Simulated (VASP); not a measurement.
# CsRe (F-43m) in VASP: notebook

Runs on CsRe. Level: PBE. Tasks: band structure.

Everything below comes from runs of VASP 6.6.1. Logs are shortened: lines on timing, memory, paths and dates and some standing lists are left out, and cuts for length are marked.

## (1) The structure

Symmetry: F-43m, No. 216, cubic system. The conventional cell has a = 6.845 Å, b = 6.845 Å, c = 6.845 Å, α = 90.00°, β = 90.00°, γ = 90.00°. Cs (site symmetry -43m) has 4 Re at 2.96 Å as nearest neighbours. Around Re (site symmetry -43m) lie 4 Cs at 2.96 Å.

The cell was built by a generator and needn't be a form met in nature.

## (2) Band structure, PBE

INCAR

```
PREC = Accurate
ENCUT = 600
EDIFF = 1E-7
ISMEAR = -1
SIGMA = 0.05
LREAL = False
LASPH = True
NELM = 60
ALGO = Fast
ISIF = 2
LWAVE = False
LCHARG = False
LMAXMIX = 4
GGA = PE
NBANDS = 19
```

KPOINTS

```
regular mesh
0
Gamma
  7 7 7
```

POSCAR

```
CsRe
1.0
    0.0000000000      3.4223023900      3.4223023900
    3.4223023900      0.0000000000      3.4223023900
    3.4223023900      3.4223023900      0.0000000000
Cs Re
1 1
Direct
    0.2500000000      0.2500000000      0.2500000000
    0.5000000000      0.5000000000      0.5000000000
```

KPOINTS_OPT

```
path GXWKGLUWLK,UX
20
line-mode
reciprocal
 0.0000000000  0.0000000000  0.0000000000  G
 0.5000000000  0.0000000000  0.5000000000  X

 0.5000000000  0.0000000000  0.5000000000  X
 0.5000000000  0.2500000000  0.7500000000  W

 0.5000000000  0.2500000000  0.7500000000  W
 0.3750000000  0.3750000000  0.7500000000  K

 0.3750000000  0.3750000000  0.7500000000  K
 0.0000000000  0.0000000000  0.0000000000  G

 0.0000000000  0.0000000000  0.0000000000  G
 0.5000000000  0.5000000000  0.5000000000  L

 0.5000000000  0.5000000000  0.5000000000  L
 0.6250000000  0.2500000000  0.6250000000  U

 0.6250000000  0.2500000000  0.6250000000  U
 0.5000000000  0.2500000000  0.7500000000  W

 0.5000000000  0.2500000000  0.7500000000  W
 0.5000000000  0.5000000000  0.5000000000  L

 0.5000000000  0.5000000000  0.5000000000  L
 0.3750000000  0.3750000000  0.7500000000  K

 0.6250000000  0.2500000000  0.6250000000  U
 0.5000000000  0.0000000000  0.5000000000  X
```

Potentials or basis: VASP PAW PBE potentials, release 64 (Cs_sv_GW, Re_sv_GW).

Run with:

```console
cat potpaw_PBE.64/Cs_sv_GW/POTCAR potpaw_PBE.64/Re_sv_GW/POTCAR > POTCAR
mpirun -np 1 vasp_std > vasp.out
```

OUTCAR:

```text
PREC = Accurate
   ENCUT = 600
   EDIFF = 1E-7
   ISMEAR = -1
   LREAL = False
   LASPH = True
   NELM = 60
   ISIF = 2
   GGA = PE

 ion  position               nearest neighbor table
   1  0.250  0.250  0.250-   2 2.96   2 2.96   2 2.96   2 2.96
   2  0.500  0.500  0.500-   1 2.96   1 2.96   1 2.96   1 2.96

  LATTYP: Found a face centered cubic cell.
 ALAT       =     6.8446047800

  Lattice vectors:

 A1 = (   0.0000000000,   3.4223023900,   3.4223023900)
 A2 = (   3.4223023900,   0.0000000000,   3.4223023900)
 A3 = (   3.4223023900,   3.4223023900,   0.0000000000)

Analysis of symmetry for initial positions (statically):
=====================================================================
 Subroutine PRICEL returns:
 Original cell was already a primitive cell.

 Routine SETGRP: Setting up the symmetry group for a
 face centered cubic supercell.

 Subroutine GETGRP returns: Found 24 space group operations
 (whereof 24 operations were pure point group operations)
 out of a pool of 48 trial point group operations.

The static configuration has the point symmetry T_d .

Analysis of symmetry for dynamics (positions and initial velocities):
=====================================================================
 Subroutine PRICEL returns:
 Original cell was already a primitive cell.

 Routine SETGRP: Setting up the symmetry group for a
 face centered cubic supercell.

 Subroutine GETGRP returns: Found 24 space group operations
 (whereof 24 operations were pure point group operations)
 out of a pool of 48 trial point group operations.

The dynamic configuration has the point symmetry T_d .

 Subroutine INISYM returns: Found 24 space group operations
 (whereof 24 operations are pure point group operations),
 and found     1 'primitive' translations

----------------------------------------------------------------------------------------

                                     Primitive cell

  volume of cell :      80.1651

  direct lattice vectors                    reciprocal lattice vectors
     0.000000000  3.422302390  3.422302390    -0.146100474  0.146100474  0.146100474
     3.422302390  0.000000000  3.422302390     0.146100474 -0.146100474  0.146100474
     3.422302390  3.422302390  0.000000000     0.146100474  0.146100474 -0.146100474

  length of vectors
     4.839866454  4.839866454  4.839866454     0.253053443  0.253053443  0.253053443

  position of ions in fractional coordinates (direct lattice)
     0.250000000  0.250000000  0.250000000
     0.500000000  0.500000000  0.500000000

  ion indices of the primitive-cell ions
   primitive index   ion index
                 1           1
                 2           2

----------------------------------------------------------------------------------------

 KPOINTS: regular mesh

Automatic generation of k-mesh.
 Grid dimensions read from file:
 generate k-points for:    7    7    7

 Generating k-lattice:

  Cartesian coordinates                     Fractional coordinates (reciprocal lattice)
    -0.020871496  0.020871496  0.020871496     0.142857143  0.000000000  0.000000000
     0.020871496 -0.020871496  0.020871496     0.000000000  0.142857143  0.000000000
     0.020871496  0.020871496 -0.020871496     0.000000000  0.000000000  0.142857143

  Length of vectors
     0.036150492  0.036150492  0.036150492

  Shift w.r.t. Gamma in fractional coordinates (k-lattice)
     0.000000000  0.000000000  0.000000000

 Subroutine IBZKPT returns following result:
 ===========================================

 Found     20 irreducible k-points:

 Following reciprocal coordinates:
            Coordinates               Weight
  0.000000  0.000000  0.000000      1.000000
  0.142857  0.000000  0.000000      8.000000
  0.285714  0.000000  0.000000      8.000000
  0.428571  0.000000  0.000000      8.000000
  0.142857  0.142857  0.000000      6.000000
  0.285714  0.142857  0.000000     24.000000
[... 12 lines left out ...]
 -0.428571  0.428571  0.142857     24.000000
 -0.285714  0.428571  0.142857     24.000000
[... 49 lines left out ...]
  band No.  band energies     occupation
      1     -76.2080      2.00000
      2     -38.0785      2.00000
      3     -38.0782      2.00000
      4     -38.0782      2.00000
      5     -18.7482      2.00000
      6      -5.8430      2.00000
[... 11 lines left out ...]
     18      10.2580      0.00000
     19      10.4422      0.00000

 k-point     3 :       0.2857    0.0000    0.0000
  band No.  band energies     occupation
      1     -76.2079      2.00000
      2     -38.0791      2.00000
      3     -38.0783      2.00000
      4     -38.0783      2.00000
      5     -18.7253      2.00000
      6      -6.0357      2.00000
[... 11 lines left out ...]
     18      10.1503      0.00000
     19      10.2471      0.00000

 k-point     4 :       0.4286    0.0000    0.0000
  band No.  band energies     occupation
      1     -76.2079      2.00000
      2     -38.0798      2.00000
      3     -38.0784      2.00000
      4     -38.0784      2.00000
      5     -18.7068      2.00000
      6      -6.1725      2.00000
[... 11 lines left out ...]
     18       9.7168      0.00000
     19      10.5253      0.00000

 k-point     5 :       0.1429    0.1429    0.0000
  band No.  band energies     occupation
      1     -76.2080      2.00000
      2     -38.0784      2.00000
      3     -38.0783      2.00000
      4     -38.0783      2.00000
      5     -18.7448      2.00000
      6      -5.8625      2.00000
[... 11 lines left out ...]
     18       9.7709      0.00000
     19      10.5955      0.00000
[... 246 lines left out ...]
      2     -38.0794      2.00000
      3     -38.0787      2.00000
      4     -38.0785      2.00000
      5     -18.7090      2.00000
      6      -6.0874      2.00000
[... 11 lines left out ...]
     18       9.4864      0.00000
     19      10.3958      0.00000

 k-point    18 :      -0.4286    0.2857    0.1429
  band No.  band energies     occupation
      1     -76.2080      2.00000
      2     -38.0796      2.00000
      3     -38.0789      2.00000
      4     -38.0786      2.00000
      5     -18.6952      2.00000
      6      -6.1241      2.00000
[... 11 lines left out ...]
     18       9.3933      0.00000
     19      10.6924      0.00000

 k-point    19 :      -0.4286    0.4286    0.1429
  band No.  band energies     occupation
      1     -76.2080      2.00000
      2     -38.0797      2.00000
      3     -38.0789      2.00000
      4     -38.0787      2.00000
      5     -18.6891      2.00000
      6      -6.1760      2.00000
[... 11 lines left out ...]
     18       8.9599      0.00000
     19      10.3955      0.00000

 k-point    20 :      -0.2857    0.4286    0.1429
  band No.  band energies     occupation
      1     -76.2079      2.00000
      2     -38.0796      2.00000
      3     -38.0790      2.00000
      4     -38.0787      2.00000
      5     -18.6875      2.00000
      6      -6.1209      2.00000
[... 11 lines left out ...]
     18       9.0320      0.00000
     19      10.7149      0.00000

------------------------ aborting loop because EDIFF is reached ----------------------------------------

  FORCE on cell =-STRESS in cart. coord.  units (eV):
  Direction    XX          YY          ZZ          XY          YZ          ZX
  --------------------------------------------------------------------------------------
  -------------------------------------------------------------------------------------
  Total       -0.8173672     -0.8173672     -0.8173672     -0.0000000     -0.0000000      0.0000000
  in kB      -16.3358849    -16.3358849    -16.3358849     -0.0000000     -0.0000000      0.0000000
  external PRESSURE =     -16.3358849 kB  Pullay stress =       0.0000000 kB

 VOLUME and BASIS-vectors are now :
 -----------------------------------------------------------------------------
  energy-cutoff  :      600.00
  volume of cell :       80.17
      direct lattice vectors                 reciprocal lattice vectors
     0.000000000  3.422302390  3.422302390    -0.146100474  0.146100474  0.146100474
     3.422302390  0.000000000  3.422302390     0.146100474 -0.146100474  0.146100474
     3.422302390  3.422302390  0.000000000     0.146100474  0.146100474 -0.146100474

 POSITION                                       TOTAL-FORCE (eV/Angst)
 -----------------------------------------------------------------------------------
      1.71115      1.71115      1.71115        -0.000000     -0.000000      0.000000
      3.42230      3.42230      3.42230         0.000000      0.000000     -0.000000
 -----------------------------------------------------------------------------------
    total drift:                                0.000000      0.000000      0.000000

  FREE ENERGIE OF THE ION-ELECTRON SYSTEM (eV)
  ---------------------------------------------------
  free  energy   TOTEN  =        -8.1795866665 eV

  energy  without entropy=       -8.1171216941  energy(sigma->0) =       -8.14835418
```

Wall time 7.1 min (1 thread of Intel Xeon Platinum 8488C (Sapphire Rapids), shared host); peak memory 0.29 GiB.

Results:

| Quantity | Value |
| --- | --- |
| Free energy | -8.1796 eV |
| Pressure | -1.6 GPa |
| Band gap along the path | none (metal or under the smearing width) |

Levels at the corners of the path, in eV from the Fermi level:
```csv
point,band 9,band 10,band 11,band 12,band 13,band 14,band 15,band 16
Γ,-2.30,-0.60,-0.60,0.50,0.50,0.50,3.42,3.42
X,-1.04,-0.98,-0.18,-0.18,-0.15,0.90,1.99,5.01
X,-1.04,-0.98,-0.18,-0.18,-0.15,0.90,1.99,5.01
W,-1.05,-0.91,-0.42,-0.08,0.28,0.56,3.02,3.41
W,-1.05,-0.91,-0.42,-0.08,0.28,0.56,3.02,3.41
K,-1.09,-0.76,-0.48,-0.04,0.12,0.59,2.52,4.39
K,-1.09,-0.76,-0.48,-0.04,0.12,0.59,2.52,4.39
Γ,-2.30,-0.60,-0.60,0.50,0.50,0.50,3.42,3.42
Γ,-2.30,-0.60,-0.60,0.50,0.50,0.50,3.42,3.42
L,-0.66,-0.51,-0.49,-0.49,0.05,0.05,2.81,4.20
L,-0.66,-0.51,-0.49,-0.49,0.05,0.05,2.81,4.20
U,-1.09,-0.76,-0.48,-0.04,0.12,0.59,2.52,4.39
U,-1.09,-0.76,-0.48,-0.04,0.12,0.59,2.52,4.39
W,-1.05,-0.91,-0.42,-0.08,0.28,0.56,3.02,3.41
W,-1.05,-0.91,-0.42,-0.08,0.28,0.56,3.02,3.41
L,-0.66,-0.51,-0.49,-0.49,0.05,0.05,2.81,4.20
L,-0.66,-0.51,-0.49,-0.49,0.05,0.05,2.81,4.20
K,-1.09,-0.76,-0.48,-0.04,0.12,0.59,2.52,4.39
U,-1.09,-0.76,-0.48,-0.04,0.12,0.59,2.52,4.39
X,-1.04,-0.98,-0.18,-0.18,-0.15,0.90,1.99,5.01
```

Caveat: spin-orbit coupling is left out, which moves the levels of the heavy elements.

## (3) Band structure, PBE

INCAR is that of step 2.

KPOINTS is that of step 2.

POSCAR is that of step 2.

KPOINTS_OPT is that of step 2.

Potentials or basis: VASP PAW PBE potentials, release 64 (Cs_sv_GW, Re_sv_GW).

Run with:

```console
cat potpaw_PBE.64/Cs_sv_GW/POTCAR potpaw_PBE.64/Re_sv_GW/POTCAR > POTCAR
mpirun -np 1 vasp_std > vasp.out
```

It took 6 min on 1 thread of Intel Xeon Platinum 8488C (Sapphire Rapids), shared host; peak memory 0.28 GiB.

It converged, with:

| Quantity | Value |
| --- | --- |
| Free energy | -8.1796 eV |
| Pressure | -1.6 GPa |
| Band gap along the path | none (metal or under the smearing width) |

Levels at the corners of the path, in eV from the Fermi level:
```csv
point,band 10,band 11,band 12,band 13,band 14,band 15
Γ,-0.60,-0.60,0.50,0.50,0.50,3.42
X,-0.98,-0.18,-0.18,-0.15,0.90,1.99
X,-0.98,-0.18,-0.18,-0.15,0.90,1.99
W,-0.91,-0.42,-0.08,0.28,0.56,3.02
W,-0.91,-0.42,-0.08,0.28,0.56,3.02
K,-0.76,-0.48,-0.04,0.12,0.59,2.52
K,-0.76,-0.48,-0.04,0.12,0.59,2.52
Γ,-0.60,-0.60,0.50,0.50,0.50,3.42
Γ,-0.60,-0.60,0.50,0.50,0.50,3.42
L,-0.51,-0.49,-0.49,0.05,0.05,2.81
L,-0.51,-0.49,-0.49,0.05,0.05,2.81
U,-0.76,-0.48,-0.04,0.12,0.59,2.52
U,-0.76,-0.48,-0.04,0.12,0.59,2.52
W,-0.91,-0.42,-0.08,0.28,0.56,3.02
W,-0.91,-0.42,-0.08,0.28,0.56,3.02
L,-0.51,-0.49,-0.49,0.05,0.05,2.81
L,-0.51,-0.49,-0.49,0.05,0.05,2.81
K,-0.76,-0.48,-0.04,0.12,0.59,2.52
U,-0.76,-0.48,-0.04,0.12,0.59,2.52
X,-0.98,-0.18,-0.18,-0.15,0.90,1.99
```

Caveat: spin-orbit coupling is left out, which moves the levels of the heavy elements.

## (4) Band structure, PBE

INCAR, as its differences from that of step 3:

```diff
@@ -14,2 +14,2 @@
 GGA = PE
-NBANDS = 19
+NBANDS = 15
```

KPOINTS is that of step 3.

POSCAR is that of step 3.

KPOINTS_OPT is that of step 3.

Potentials or basis: VASP PAW PBE potentials, release 54 (Cs_sv, Re).

Run with:

```console
cat potpaw_PBE.54/Cs_sv/POTCAR potpaw_PBE.54/Re/POTCAR > POTCAR
mpirun -np 1 vasp_std > vasp.out
```

It took 4 min on 1 thread of Intel Xeon Platinum 8488C (Sapphire Rapids), shared host; peak memory 0.26 GiB.

The run converged. Its results:

```yaml
Free_energy: -4.8278 eV
Pressure: -0.8 GPa
Band_gap_along_the_path: none (metal or under the smearing width)
```

Levels at the corners of the path, in eV from the Fermi level:
```csv
point,band 4,band 5,band 6,band 7,band 8,band 9,band 10,band 11,band 12,band 13
Γ,-8.84,-2.30,-0.62,-0.62,0.48,0.48,0.48,3.40,3.40,3.40
X,-8.86,-1.05,-0.99,-0.18,-0.18,-0.13,0.89,1.99,5.01,5.85
X,-8.86,-1.05,-0.99,-0.18,-0.18,-0.13,0.89,1.99,5.01,5.85
W,-8.86,-1.06,-0.92,-0.41,-0.07,0.29,0.55,3.01,3.43,4.89
W,-8.86,-1.06,-0.92,-0.41,-0.07,0.29,0.55,3.01,3.43,4.89
K,-8.85,-1.10,-0.77,-0.48,-0.04,0.13,0.58,2.52,4.41,4.78
K,-8.85,-1.10,-0.77,-0.48,-0.04,0.13,0.58,2.52,4.41,4.78
Γ,-8.84,-2.30,-0.62,-0.62,0.48,0.48,0.48,3.40,3.40,3.40
Γ,-8.84,-2.30,-0.62,-0.62,0.48,0.48,0.48,3.40,3.40,3.40
L,-8.83,-0.67,-0.50,-0.50,-0.50,0.04,0.04,2.80,4.20,4.20
L,-8.83,-0.67,-0.50,-0.50,-0.50,0.04,0.04,2.80,4.20,4.20
U,-8.85,-1.10,-0.77,-0.48,-0.04,0.13,0.58,2.52,4.41,4.78
U,-8.85,-1.10,-0.77,-0.48,-0.04,0.13,0.58,2.52,4.41,4.78
W,-8.86,-1.06,-0.92,-0.41,-0.07,0.29,0.55,3.01,3.43,4.89
W,-8.86,-1.06,-0.92,-0.41,-0.07,0.29,0.55,3.01,3.43,4.89
L,-8.83,-0.67,-0.50,-0.50,-0.50,0.04,0.04,2.80,4.20,4.20
L,-8.83,-0.67,-0.50,-0.50,-0.50,0.04,0.04,2.80,4.20,4.20
K,-8.85,-1.10,-0.77,-0.48,-0.04,0.13,0.58,2.52,4.41,4.78
U,-8.85,-1.10,-0.77,-0.48,-0.04,0.13,0.58,2.52,4.41,4.78
X,-8.86,-1.05,-0.99,-0.18,-0.18,-0.13,0.89,1.99,5.01,5.85
```

Caveat: spin-orbit coupling is left out, which moves the levels of the heavy elements.

## (5) Band structure, PBE

INCAR is that of step 4.

KPOINTS is that of step 4.

POSCAR is that of step 4.

KPOINTS_OPT is that of step 4.

Run with:

```console
cat potpaw_PBE.54/Cs_sv/POTCAR potpaw_PBE.54/Re/POTCAR > POTCAR
mpirun -np 1 vasp_std > vasp.out
```

Run time: 4.1 min. Hardware: 1 thread of Intel Xeon Platinum 8488C (Sapphire Rapids), shared host; peak memory 0.27 GiB.

The run converged. Its results:

| Item | Value |
| --- | --- |
| Free energy | -4.8278 eV |
| Pressure | -0.8 GPa |
| Band gap along the path | none (metal or under the smearing width) |

Levels at the corners of the path, in eV from the Fermi level:
| point | band 4 | band 5 | band 6 | band 7 | band 8 | band 9 | band 10 | band 11 | band 12 | band 13 |
| --- | --- | --- | --- | --- | --- | --- | --- | --- | --- | --- |
| Γ | -8.84 | -2.30 | -0.62 | -0.62 | 0.48 | 0.48 | 0.48 | 3.40 | 3.40 | 3.40 |
| X | -8.86 | -1.05 | -0.99 | -0.18 | -0.18 | -0.13 | 0.89 | 1.99 | 5.01 | 5.85 |
| X | -8.86 | -1.05 | -0.99 | -0.18 | -0.18 | -0.13 | 0.89 | 1.99 | 5.01 | 5.85 |
| W | -8.86 | -1.06 | -0.92 | -0.41 | -0.07 | 0.29 | 0.55 | 3.01 | 3.43 | 4.89 |
| W | -8.86 | -1.06 | -0.92 | -0.41 | -0.07 | 0.29 | 0.55 | 3.01 | 3.43 | 4.89 |
| K | -8.85 | -1.10 | -0.77 | -0.48 | -0.04 | 0.13 | 0.58 | 2.52 | 4.41 | 4.78 |
| K | -8.85 | -1.10 | -0.77 | -0.48 | -0.04 | 0.13 | 0.58 | 2.52 | 4.41 | 4.78 |
| Γ | -8.84 | -2.30 | -0.62 | -0.62 | 0.48 | 0.48 | 0.48 | 3.40 | 3.40 | 3.40 |
| Γ | -8.84 | -2.30 | -0.62 | -0.62 | 0.48 | 0.48 | 0.48 | 3.40 | 3.40 | 3.40 |
| L | -8.83 | -0.67 | -0.50 | -0.50 | -0.50 | 0.04 | 0.04 | 2.80 | 4.20 | 4.20 |
| L | -8.83 | -0.67 | -0.50 | -0.50 | -0.50 | 0.04 | 0.04 | 2.80 | 4.20 | 4.20 |
| U | -8.85 | -1.10 | -0.77 | -0.48 | -0.04 | 0.13 | 0.58 | 2.52 | 4.41 | 4.78 |
| U | -8.85 | -1.10 | -0.77 | -0.48 | -0.04 | 0.13 | 0.58 | 2.52 | 4.41 | 4.78 |
| W | -8.86 | -1.06 | -0.92 | -0.41 | -0.07 | 0.29 | 0.55 | 3.01 | 3.43 | 4.89 |
| W | -8.86 | -1.06 | -0.92 | -0.41 | -0.07 | 0.29 | 0.55 | 3.01 | 3.43 | 4.89 |
| L | -8.83 | -0.67 | -0.50 | -0.50 | -0.50 | 0.04 | 0.04 | 2.80 | 4.20 | 4.20 |
| L | -8.83 | -0.67 | -0.50 | -0.50 | -0.50 | 0.04 | 0.04 | 2.80 | 4.20 | 4.20 |
| K | -8.85 | -1.10 | -0.77 | -0.48 | -0.04 | 0.13 | 0.58 | 2.52 | 4.41 | 4.78 |
| U | -8.85 | -1.10 | -0.77 | -0.48 | -0.04 | 0.13 | 0.58 | 2.52 | 4.41 | 4.78 |
| X | -8.86 | -1.05 | -0.99 | -0.18 | -0.18 | -0.13 | 0.89 | 1.99 | 5.01 | 5.85 |

Caveat: spin-orbit coupling is left out, which moves the levels of the heavy elements.
